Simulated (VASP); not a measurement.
Output of a VASP run:

### OSZICAR
```
...
DAV:   1    -0.706277515670E+01   -0.21310E-02   -0.46377E-02  1214   0.179E+00    0.298E-01
DAV:   2    -0.706129054379E+01    0.14846E-02   -0.12662E-02  1221   0.113E+00    0.217E-01
DAV:   3    -0.706075249309E+01    0.53805E-03   -0.14960E-03  1270   0.401E-01    0.587E-02
DAV:   4    -0.706068398375E+01    0.68509E-04   -0.33001E-04  1284   0.999E-02    0.346E-02
DAV:   5    -0.706067422970E+01    0.97540E-05   -0.38573E-05  1389   0.522E-02    0.486E-02
DAV:   6    -0.706067559750E+01   -0.13678E-05   -0.37706E-06  1215   0.186E-02    0.208E-02
DAV:   7    -0.706067447139E+01    0.11261E-05   -0.21202E-06   631   0.144E-02    0.777E-03
DAV:   8    -0.706067447036E+01    0.10255E-08   -0.61769E-07   600   0.493E-03
   3 F= -.70606745E+01 E0= -.70602014E+01  d E =-.382168E-03
       N       E                     dE             d eps       ncg     rms          rms(c)
DAV:   1    -0.706097042036E+01   -0.29595E-03   -0.60908E-03  1214   0.649E-01    0.108E-01
DAV:   2    -0.706077872466E+01    0.19170E-03   -0.16966E-03  1221   0.412E-01    0.790E-02
DAV:   3    -0.706070541797E+01    0.73307E-04   -0.20016E-04  1270   0.147E-01    0.210E-02
DAV:   4    -0.706069724311E+01    0.81749E-05   -0.45997E-05  1284   0.376E-02    0.125E-02
DAV:   5    -0.706069632042E+01    0.92268E-06   -0.51714E-06  1298   0.194E-02
   4 F= -.70606963E+01 E0= -.70602050E+01  d E =-.404018E-03
       N       E                     dE             d eps       ncg     rms          rms(c)
DAV:   1    -0.706094216969E+01   -0.24493E-03   -0.62906E-03  1228   0.545E-01    0.810E-02
DAV:   2    -0.706089219760E+01    0.49972E-04   -0.38670E-04  1249   0.179E-01    0.344E-02
DAV:   3    -0.706087757254E+01    0.14625E-04   -0.39726E-05  1403   0.638E-02    0.129E-02
DAV:   4    -0.706087322372E+01    0.43488E-05   -0.18408E-05  1291   0.279E-02    0.127E-02
DAV:   5    -0.706087328068E+01   -0.56954E-07   -0.10071E-06   664   0.751E-03
   5 F= -.70608733E+01 E0= -.70604098E+01  d E =-.176960E-03
       N       E                     dE             d eps       ncg     rms          rms(c)
DAV:   1    -0.706192663654E+01   -0.10534E-02   -0.56658E-02  1228   0.164E+00    0.229E-01
DAV:   2    -0.706145572078E+01    0.47092E-03   -0.37436E-03  1249   0.563E-01    0.121E-01
DAV:   3    -0.706131808029E+01    0.13764E-03   -0.36624E-04  1396   0.195E-01    0.409E-02
DAV:   4    -0.706127869787E+01    0.39382E-04   -0.17311E-04  1305   0.838E-02    0.428E-02
DAV:   5    -0.706127950620E+01   -0.80833E-06   -0.10122E-05  1375   0.236E-02    0.326E-02
DAV:   6    -0.706127970612E+01   -0.19992E-06   -0.42530E-06  1219   0.200E-02
   6 F= -.70612797E+01 E0= -.70609030E+01  d E =-.583386E-03
       N       E                     dE             d eps       ncg     rms          rms(c)
DAV:   1    -0.706410339516E+01   -0.28239E-02   -0.22599E-01  1228   0.327E+00    0.460E-01
DAV:   2    -0.706221818515E+01    0.18852E-02   -0.14559E-02  1249   0.111E+00    0.235E-01
DAV:   3    -0.706169304323E+01    0.52514E-03   -0.13810E-03  1403   0.378E-01    0.811E-02
DAV:   4    -0.706153603053E+01    0.15701E-03   -0.67423E-04  1312   0.166E-01    0.845E-02
DAV:   5    -0.706153938943E+01   -0.33589E-05   -0.39702E-05  1403   0.463E-02    0.630E-02
DAV:   6    -0.706153955529E+01   -0.16586E-06   -0.16586E-05  1326   0.393E-02    0.208E-02
DAV:   7    -0.706153940259E+01    0.15270E-06   -0.28429E-06   898   0.159E-02
   7 F= -.70615394E+01 E0= -.70613426E+01  d E =-.843082E-03
```

OUTCAR:
```
------------------------ aborting loop because EDIFF is reached ----------------------------------------
  FORCE on cell =-STRESS in cart. coord.  units (eV):
  Direction    XX          YY          ZZ          XY          YZ          ZX
  --------------------------------------------------------------------------------------
  Total        0.0436098      0.0436098     -0.0283009      0.0000000      0.0000000      0.0000000
  in kB        0.8974380      0.8974378     -0.5823980      0.0000000      0.0000000      0.0000000
  external PRESSURE =       0.4041593 kB  Pullay stress =       0.0000000 kB
  volume of cell :       77.86
      direct lattice vectors                 reciprocal lattice vectors
     4.085877706 -0.000000000  0.000000000     0.244745455  0.141303870  0.000000000
    -2.042938853  3.538473498 -0.000000000     0.000000000  0.282607741  0.000000000
    -0.000000000 -0.000000000  5.385045166    -0.000000000  0.000000000  0.185699464
  FREE ENERGIE OF THE ION-ELECTRON SYSTEM (eV)
  ---------------------------------------------------
  free  energy   TOTEN  =        -7.0615394026 eV

  energy  without entropy=       -7.0609488809  energy(sigma->0) =       -7.06134256

 reached required accuracy - stopping structural energy minimisation
```
(Selected blocks of OUTCAR.)

### POSCAR
```
PtTe2
1
    4.0936533647     0.0000000000    -0.0000000000
   -2.0468266823     3.5452074131    -0.0000000000
   -0.0000000000    -0.0000000000     5.3175384800
Te Pt
2 1
Direct
  0.3333330000   0.6666670000   0.2600196981
  0.6666670000   0.3333330000   0.7399803019
  0.0000000000   1.0000000000   0.0000000000
```

Q: Reconstruct the remaining input files.

A: Several could match; the one computed here: the input of the run itself, optB88-vdW, plane waves, VASP's PBE PAW potentials (set 64).

### INCAR
```
AGGAC = 0.0
ALGO = Normal
EDIFF = 1E-6
EDIFFG = -0.02
ENCUT = 480
GGA = BO
IBRION = 2
ISIF = 3
ISMEAR = 1
LASPH = T
LCHARG = F
LMAXMIX = 6
LREAL = F
LUSE_VDW = T
LWAVE = F
NELM = 100
NSW = 60
PARAM1 = 0.1833333333
PARAM2 = 0.22
PREC = Accurate
SIGMA = 0.1
SYSTEM = PtTe2
```

File KPOINTS:
```
Automatic mesh
0
Gamma
8 8 5
0 0 0
```

POTCAR, in this order: Te Pt (PBE.64 set). Program: vasp_std.

The compound is PtTe2 in the 1T layered structure. This run relaxes it. Symmetry was kept, so distortions that lower it aren't found. The start is the result of an earlier pass.
